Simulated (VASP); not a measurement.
# LaCr2Si2C with PBEsol + U: from relaxation to properties, part 2 of 12

What structure does LaCr2Si2C take at this level, and what are its properties? The start is a computed cell from the Materials Project.

VASP 6.6.1, plane waves and PAW; the level of theory is named at each step.

Still holding for the runs below: The k-mesh is coarse for a metal. A U on the itinerant d states of such a compound is hard to justify; it moves the bands at the Fermi level and favours large moments.

So far, largest spin moment in the PAW sphere (μB): step 2 (magnetic order: ferromagnetic) 2.60.

## Step 3: Magnetic order: antiferromagnetic within the cell

This step: PBEsol, DFT+U (Cr d 4 eV), spin-polarised from an antiferromagnetic start; plane waves and PAW (La, Cr_pv, Si, C) (VASP 6.6.1).

Next, a pattern with opposite moments.

Input file INCAR:

```
SYSTEM = LaCr2Si2C
PREC = Accurate
ENCUT = 520
EDIFF = 1E-06
NELM = 150
ISMEAR = 0
SIGMA = 0.05
LREAL = .FALSE.
ALGO = Normal
GGA = PS
NBANDS = 32
ISPIN = 2
MAGMOM = 0 3 -3 0 0 0
LDAU = .TRUE.
LDAUTYPE = 2
LDAUL = -1 2 -1 -1
LDAUU = 0 4 0 0
LDAUJ = 0 0 0 0
LDAUPRINT = 1
LASPH = .TRUE.
LMAXMIX = 6
AMIX = 0.2
BMIX = 1E-04
AMIX_MAG = 0.8
BMIX_MAG = 1E-04
LORBIT = 11
LWAVE = .FALSE.
LCHARG = .FALSE.
KPAR = 8
ISIF = 2
```

Input file POSCAR:

```
LaCr2Si2C
1.0
    4.0207253300      0.0000000000      0.0000000000
    0.0000000000      4.0207253300      0.0000000000
    0.0000000000      0.0000000000      5.5590229800
La Cr Si C
1 2 2 1
Direct
    0.0000000000      0.0000000000      0.0000000000
    0.0000000000      0.5000000000      0.5000000000
    0.5000000000      0.0000000000      0.5000000000
    0.5000000000      0.5000000000      0.7753029900
    0.5000000000      0.5000000000      0.2246970100
    0.0000000000      0.0000000000      0.5000000000
```

Input file KPOINTS:

```
Automatic mesh
0
Gamma
6 6 4
0 0 0
```

The projector-augmented-wave data sets are La, Cr_pv, Si and C (PBE family, release 64).

Command:

```console
$ mpirun -np 8 vasp_std
```

The program printed:

```text
[banner, memory and clock lines left out]
running    8 mpi-ranks, on    1 nodes
 distrk:  each k-point on    1 cores,    8 groups
 distr:  one band on    1 cores,    1 groups

 POSCAR found type information on POSCAR LaCrSiC
 POSCAR found :  4 types and       6 ions
 [... a notice as in an earlier step ...]

 [... a notice as in an earlier step ...]

 LDA part: xc-table for (Slater+PW92), standard interpolation
 POSCAR, INCAR and KPOINTS ok, starting setup
 FFT: planning ... GRIDC
 FFT: planning ... GRID_SOFT
 FFT: planning ... GRID
 WAVECAR not read
 entering main loop
       N       E                     dE             d eps       ncg     rms          rms(c)
DAV:   1     0.451837816231E+03    0.45184E+03   -0.21879E+04  4704   0.200E+03
DAV:   2     0.198758774076E+02   -0.43196E+03   -0.40247E+03  4200   0.431E+02
DAV:   3    -0.451742537643E+02   -0.65050E+02   -0.60928E+02  5536   0.152E+02
DAV:   4    -0.499674883346E+02   -0.47932E+01   -0.46573E+01  6848   0.437E+01
DAV:   5    -0.501917350610E+02   -0.22425E+00   -0.21780E+00  5880   0.772E+00    0.344E+01
DAV:   6    -0.444731526248E+02    0.57186E+01   -0.10755E+02  6128   0.627E+01    0.185E+01
DAV:   7    -0.412335754704E+02    0.32396E+01   -0.28812E+01  6344   0.422E+01    0.983E+00
DAV:   8    -0.414331857917E+02   -0.19961E+00   -0.33978E+00  6216   0.126E+01    0.641E+00
DAV:   9    -0.417428489260E+02   -0.30966E+00   -0.11668E+00  6064   0.671E+00    0.429E+00
DAV:  10    -0.418010754243E+02   -0.58226E-01   -0.62402E-01  5760   0.433E+00    0.266E+00
DAV:  11    -0.417844251574E+02    0.16650E-01   -0.20005E-01  5864   0.262E+00    0.114E+00
DAV:  12    -0.417913403956E+02   -0.69152E-02   -0.41986E-02  6624   0.154E+00    0.567E-01
DAV:  13    -0.417926287987E+02   -0.12884E-02   -0.96512E-03  6032   0.500E-01    0.301E-01
DAV:  14    -0.417925720678E+02    0.56731E-04   -0.27837E-03  6456   0.305E-01    0.163E-01
DAV:  15    -0.417925587543E+02    0.13313E-04   -0.11575E-03  5272   0.170E-01    0.948E-02
DAV:  16    -0.417926961165E+02   -0.13736E-03   -0.28508E-04  6864   0.104E-01    0.589E-02
DAV:  17    -0.417927797552E+02   -0.83639E-04   -0.17446E-04  5864   0.676E-02    0.357E-02
DAV:  18    -0.417928009691E+02   -0.21214E-04   -0.70755E-05  7056   0.444E-02    0.257E-02
DAV:  19    -0.417928280715E+02   -0.27102E-04   -0.93803E-05  5424   0.517E-02    0.121E-02
DAV:  20    -0.417928323281E+02   -0.42566E-05   -0.19136E-05  7256   0.230E-02    0.797E-03
DAV:  21    -0.417928347114E+02   -0.23833E-05   -0.87455E-06  5152   0.155E-02    0.450E-03
DAV:  22    -0.417928353951E+02   -0.68371E-06   -0.31522E-06  5520   0.101E-02
   1 F= -.41792835E+02 E0= -.41790801E+02  d E =-.406974E-02  mag=     0.0000
```

Run time: 54 s. Hardware: 8 MPI ranks of AMD EPYC 7R43, shared host; peak memory 2.7 GiB.

OUTCAR, selected parts (step 3):

```text
The static configuration has the point symmetry D_4h.

 Found     30 irreducible k-points:

   k-points           NKPTS =     30   k-points in BZ     NKDIM =     30   number of bands    NBANDS=     32

   NELECT =      47.0000    total number of electrons

atom =   2  type =  2  l = 2

 onsite density matrix

spin component  1

  0.7320 -0.0000  0.0000 -0.0000  0.0000
 -0.0000  0.7362  0.0000  0.0000  0.0000
  0.0000  0.0000  0.7360 -0.0000 -0.1315
 -0.0000  0.0000 -0.0000  0.6765 -0.0000
  0.0000  0.0000 -0.1315 -0.0000  0.6165

spin component  2

  0.1109 -0.0000 -0.0000  0.0000 -0.0000
 -0.0000  0.0724 -0.0000 -0.0000 -0.0000
 -0.0000 -0.0000  0.1339 -0.0000  0.1272
  0.0000 -0.0000 -0.0000  0.1534  0.0000
 -0.0000 -0.0000  0.1272  0.0000  0.3154

 occupancies and eigenvectors

  o =  0.0684  v =  0.0000  0.0000  0.0000  0.0000  0.0000  0.0000 -0.0000  0.8890 -0.0000 -0.4580      0.0000  0.0000  0.0000  0.0000  0.0000  0.0000  0.0000  0.0000  0.0000  0.0000
  o =  0.0724  v =  0.0000  0.0000  0.0000  0.0000  0.0000  0.0000 -1.0000 -0.0000 -0.0000  0.0000      0.0000  0.0000  0.0000  0.0000  0.0000  0.0000  0.0000  0.0000  0.0000  0.0000
  o =  0.1109  v =  0.0000  0.0000  0.0000  0.0000  0.0000  1.0000  0.0000  0.0000  0.0000  0.0000      0.0000  0.0000  0.0000  0.0000  0.0000  0.0000  0.0000  0.0000  0.0000  0.0000
  o =  0.1534  v =  0.0000  0.0000  0.0000  0.0000  0.0000  0.0000 -0.0000 -0.0000  1.0000 -0.0000      0.0000  0.0000  0.0000  0.0000  0.0000  0.0000  0.0000  0.0000  0.0000  0.0000
  o =  0.3809  v =  0.0000  0.0000  0.0000  0.0000  0.0000  0.0000 -0.0000  0.4580  0.0000  0.8890      0.0000  0.0000  0.0000  0.0000  0.0000  0.0000  0.0000  0.0000  0.0000  0.0000
  o =  0.5318  v =  0.0000  0.0000 -0.5414 -0.0000 -0.8408  0.0000  0.0000  0.0000  0.0000  0.0000      0.0000  0.0000  0.0000  0.0000  0.0000  0.0000  0.0000  0.0000  0.0000  0.0000
  o =  0.6765  v =  0.0000  0.0000  0.0000  1.0000 -0.0000  0.0000  0.0000  0.0000  0.0000  0.0000      0.0000  0.0000  0.0000  0.0000  0.0000  0.0000  0.0000  0.0000  0.0000  0.0000
  o =  0.7320  v =  1.0000  0.0000  0.0000  0.0000  0.0000  0.0000  0.0000  0.0000  0.0000  0.0000      0.0000  0.0000  0.0000  0.0000  0.0000  0.0000  0.0000  0.0000  0.0000  0.0000
  o =  0.7362  v =  0.0000  1.0000 -0.0000  0.0000  0.0000  0.0000  0.0000  0.0000  0.0000  0.0000      0.0000  0.0000  0.0000  0.0000  0.0000  0.0000  0.0000  0.0000  0.0000  0.0000
  o =  0.8207  v =  0.0000 -0.0000 -0.8408  0.0000  0.5414  0.0000  0.0000  0.0000  0.0000  0.0000      0.0000  0.0000  0.0000  0.0000  0.0000  0.0000  0.0000  0.0000  0.0000  0.0000

atom =   3  type =  2  l = 2

 onsite density matrix

spin component  1

  0.1109  0.0000 -0.0000 -0.0000  0.0000
  0.0000  0.1534 -0.0000 -0.0000  0.0000
 -0.0000 -0.0000  0.1339  0.0000 -0.1272
 -0.0000 -0.0000  0.0000  0.0724  0.0000
  0.0000  0.0000 -0.1272  0.0000  0.3154

spin component  2

  0.7320 -0.0000  0.0000  0.0000 -0.0000
 -0.0000  0.6765  0.0000  0.0000 -0.0000
  0.0000  0.0000  0.7360 -0.0000  0.1315
  0.0000  0.0000 -0.0000  0.7362 -0.0000
 -0.0000 -0.0000  0.1315 -0.0000  0.6165

 occupancies and eigenvectors

  o =  0.0684  v =  0.0000  0.0000  0.8890 -0.0000  0.4580  0.0000  0.0000  0.0000  0.0000  0.0000      0.0000  0.0000  0.0000  0.0000  0.0000  0.0000  0.0000  0.0000  0.0000  0.0000
  o =  0.0724  v =  0.0000 -0.0000 -0.0000 -1.0000 -0.0000  0.0000  0.0000  0.0000  0.0000  0.0000      0.0000  0.0000  0.0000  0.0000  0.0000  0.0000  0.0000  0.0000  0.0000  0.0000
  o =  0.1109  v =  1.0000  0.0000  0.0000  0.0000  0.0000  0.0000  0.0000  0.0000  0.0000  0.0000      0.0000  0.0000  0.0000  0.0000  0.0000  0.0000  0.0000  0.0000  0.0000  0.0000
  o =  0.1534  v =  0.0000  1.0000 -0.0000 -0.0000 -0.0000  0.0000  0.0000  0.0000  0.0000  0.0000      0.0000  0.0000  0.0000  0.0000  0.0000  0.0000  0.0000  0.0000  0.0000  0.0000
  o =  0.3809  v =  0.0000  0.0000  0.4580  0.0000 -0.8890  0.0000  0.0000  0.0000  0.0000  0.0000      0.0000  0.0000  0.0000  0.0000  0.0000  0.0000  0.0000  0.0000  0.0000  0.0000
  o =  0.5318  v =  0.0000  0.0000  0.0000  0.0000  0.0000  0.0000 -0.0000 -0.5414  0.0000  0.8408      0.0000  0.0000  0.0000  0.0000  0.0000  0.0000  0.0000  0.0000  0.0000  0.0000
  o =  0.6765  v =  0.0000  0.0000  0.0000  0.0000  0.0000  0.0000 -1.0000 -0.0000 -0.0000 -0.0000      0.0000  0.0000  0.0000  0.0000  0.0000  0.0000  0.0000  0.0000  0.0000  0.0000
  o =  0.7320  v =  0.0000  0.0000  0.0000  0.0000  0.0000  1.0000  0.0000  0.0000  0.0000  0.0000      0.0000  0.0000  0.0000  0.0000  0.0000  0.0000  0.0000  0.0000  0.0000  0.0000
  o =  0.7362  v =  0.0000  0.0000  0.0000  0.0000  0.0000  0.0000  0.0000  0.0000 -1.0000  0.0000      0.0000  0.0000  0.0000  0.0000  0.0000  0.0000  0.0000  0.0000  0.0000  0.0000
  o =  0.8207  v =  0.0000  0.0000  0.0000  0.0000  0.0000  0.0000  0.0000 -0.8408 -0.0000 -0.5414      0.0000  0.0000  0.0000  0.0000  0.0000  0.0000  0.0000  0.0000  0.0000  0.0000

 E-fermi :   9.6179

 spin component 1
 k-point     1 :       0.0000    0.0000    0.0000
  band No.  band energies     occupation
    ...
     19       7.0605      1.00000
     20       7.0715      1.00000
     21       8.7371      1.00000
     22       9.0327      1.00000
     23       9.5921      0.76710
     24      10.0829      0.00000
     25      10.2179      0.00000
     26      10.2460      0.00000
     27      10.5950      0.00000
     28      11.9721      0.00000
    ...

 k-point     2 :       0.1667    0.0000    0.0000
  band No.  band energies     occupation
    ...
     21       8.6216      1.00000
     22       8.8329      1.00000
     23       9.4716      0.99998
     24       9.4729      0.99998
     25       9.5844      0.82788
     26      10.4464      0.00000
     27      10.4944      0.00000
     28      12.1756      0.00000
     29      12.1849      0.00000
     30      12.6361      0.00000
    ...

 k-point     3 :       0.3333    0.0000    0.0000
  band No.  band energies     occupation
    ...
     20       7.0854      1.00000
     21       7.7076      1.00000
     22       8.5988      1.00000
     23       8.7164      1.00000
     24       9.1832      1.00000
     25       9.8672      0.00000
     26      10.2609      0.00000
     27      10.4341      0.00000
     28      12.2882      0.00000
     29      12.5735      0.00000
    ...

 k-point     4 :       0.5000    0.0000    0.0000
  band No.  band energies     occupation
    ...
     20       7.0629      1.00000
     21       7.0951      1.00000
     22       8.4356      1.00000
     23       8.5428      1.00000
     24       9.0005      1.00000
     25       9.6753      0.05206
     26      10.1925      0.00000
     27      10.8179      0.00000
     28      12.4429      0.00000
     29      12.7039      0.00000
    ...

  Total        4.3312465      4.3312465      0.4101234      0.0000000     -0.0000000      0.0000000
  in kB       77.2175826     77.2175826      7.3116920      0.0000000     -0.0000000      0.0000000
  external PRESSURE =      53.9156191 kB  Pullay stress =       0.0000000 kB

 POSITION                                       TOTAL-FORCE (eV/Angst)
 -----------------------------------------------------------------------------------
      0.00000      0.00000      0.00000         0.000000      0.000000      0.000000
      0.00000      2.01036      2.77951         0.000000      0.000000      0.000000
      2.01036      0.00000      2.77951         0.000000      0.000000      0.000000
      2.01036      2.01036      4.30993        -0.000000     -0.000000      0.572281
      2.01036      2.01036      1.24910         0.000000      0.000000     -0.572281
      0.00000      0.00000      2.77951         0.000000      0.000000      0.000000
 -----------------------------------------------------------------------------------
    total drift:                                0.000000     -0.000000      0.000000

  FREE ENERGIE OF THE ION-ELECTRON SYSTEM (eV)
  ---------------------------------------------------
  free  energy   TOTEN  =       -41.7928353951 eV

  energy  without entropy=      -41.7887656531  energy(sigma->0) =      -41.79080052

 total charge
# of ion       s       p       d       f       tot
--------------------------------------------------
    1        2.033   5.632   0.843   0.169   8.677
    2        0.327   6.379   4.249   0.000  10.956
    3        0.327   6.379   4.249   0.000  10.956
    4        0.781   0.911   0.000   0.000   1.692
    5        0.781   0.911   0.000   0.000   1.692
    6        0.894   1.467   0.000   0.000   2.361
--------------------------------------------------
tot          5.144  21.680   9.340   0.169  36.333

 magnetization (x)
# of ion       s       p       d       f       tot
--------------------------------------------------
    1        0.000   0.000   0.000   0.000   0.000
    2        0.028   0.049   2.702   0.000   2.779
    3       -0.028  -0.049  -2.702   0.000  -2.779
    4        0.000   0.000   0.000   0.000   0.000
    5        0.000   0.000   0.000   0.000   0.000
    6        0.000   0.000   0.000   0.000   0.000
--------------------------------------------------
tot          0.000   0.000   0.000   0.000   0.000

[... 7 parts as in an earlier step ...]

[... 8 further parts left out ...]
```

At this level the cell is under a pressure of 5.4 GPa, so at these settings it is away from equilibrium.

This step gave:

| Item | Value |
| --- | --- |
| bands | 32 |
| free energy (TOTEN) | -41.79 eV |
| energy at zero smearing | -41.79 eV |
| Fermi energy | 9.618 eV |
| pressure | 5.392 GPa |

Spin moment in the PAW sphere by atom:

| atom | spin moment in the PAW sphere (μB) |
| --- | --- |
| La1 | 0.00 |
| Cr2 | 2.78 |
| Cr3 | -2.78 |
| Si4 | 0.00 |
| Si5 | 0.00 |
| C6 | 0.00 |

Force by atom:

| atom | x (eV/Å) | y (eV/Å) | z (eV/Å) | size |
| --- | --- | --- | --- | --- |
| La1 | 0.000 | 0.000 | 0.000 | 0.000 |
| Cr2 | 0.000 | 0.000 | 0.000 | 0.000 |
| Cr3 | 0.000 | 0.000 | 0.000 | 0.000 |
| Si4 | 0.000 | 0.000 | 0.572 | 0.572 |
| Si5 | 0.000 | 0.000 | -0.572 | 0.572 |
| C6 | 0.000 | 0.000 | 0.000 | 0.000 |

The energy lies +44.3 meV an atom from the first pattern. The run ends antiferromagnetic with a largest moment of 2.78 μB, and the mesh shows no gap.

(Part 2 of 12 ends here.)

[Lines on the potential files, build, host, timing and source positions are cut from VASP's logs without a mark.]

[Logs are printed without paths, hosts, clocks, repeated set-up lines and the standing remarks that a program may print on its own settings, such as how far it seeks lower states.]

[Hosts, paths, dates, database ids (printed as entryN), source tags and the programs' standing remarks are cut or masked in the printed files.]

[A measured line is paired with the nearest computed mode of its activity, which favours agreement.]

[In band tables of VASP the shares of atoms and orbitals are scaled to a sum of 1 inside the atoms' spheres.]
